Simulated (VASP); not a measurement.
Method: r2SCAN meta-GGA, VASP's PBE PAW potentials (set 64) (plane waves; VASP).

VASP ran on this input.

### INCAR
```
# general
SYSTEM   =  GaAs
PREC     =  Accurate
ENCUT    =  480   # plane-wave cut-off (eV)
LREAL    =  .FALSE.   # projection in real space or not
LASPH    =  .TRUE.

# electronic loop
EDIFF    =  1E-7   # SCF stop (eV)
NELM     =  100
ALGO     =  Normal   # blocked Davidson
LMAXMIX  =  4   # l cut-off of mixed one-centre charges
LMIXTAU  =  .TRUE.

# smearing
ISMEAR   =  0
SIGMA    =  0.05   # width (eV)

# functional
METAGGA  =  R2SCAN

# ions
IBRION   =  2
NSW      =  40   # most ionic steps
ISIF     =  3   # ions, shape and volume
EDIFFG   =  -0.01   # ionic stop
PSTRESS  =  20   # kbar

# output
LWAVE    =  .FALSE.
LCHARG   =  .FALSE.
```

File POSCAR:
```
GaAs
1
    0.0000000000     2.8096768105     2.8096768105
    2.8096768105     0.0000000000     2.8096768105
    2.8096768105     2.8096768105     0.0000000000
Ga As
1 1
Direct
  0.0000000000   0.0000000000   0.0000000000
  0.2500000000   0.2500000000   0.2500000000
```

**KPOINTS**
```
Automatic mesh
0
Gamma
8 8 8
0 0 0
```

POTCAR, in this order: Ga_d As (PBE.64 set). Program: vasp_std.

Task: Predict the energy per atom (σ→0, without the PV term), band gap (on the k-mesh).

Result: 
```yaml
energy per atom (σ→0): -13.523 eV/atom
band gap (on the k-mesh): 1.14 eV
```

**OSZICAR**
```
...
DAV:  13    -0.270449203547E+02   -0.23524E-02   -0.53926E-04   779   0.257E-01    0.154E-02
DAV:  14    -0.270456108984E+02   -0.69054E-03   -0.48603E-04   769   0.301E-01    0.374E-03
DAV:  15    -0.270457117020E+02   -0.10080E-03   -0.11802E-04   764   0.136E-01    0.857E-03
DAV:  16    -0.270457276620E+02   -0.15960E-04   -0.25219E-06  1009   0.166E-02    0.602E-03
DAV:  17    -0.270457368069E+02   -0.91449E-05   -0.14243E-06   764   0.148E-02    0.203E-03
DAV:  18    -0.270457434589E+02   -0.66520E-05   -0.27229E-06   754   0.174E-02    0.382E-04
DAV:  19    -0.270457434106E+02    0.48303E-07   -0.16594E-07   830   0.404E-03
   1 F= -.26491987E+02 E0= -.26491987E+02  d E =-.264920E+02
```

The compound is GaAs in the zinc blende structure. It was relaxed first under an external pressure of 2 GPa. With PSTRESS set, F and E0 in the last line of OSZICAR include the PV term, so they are enthalpies per cell; the energy per atom above leaves it out.
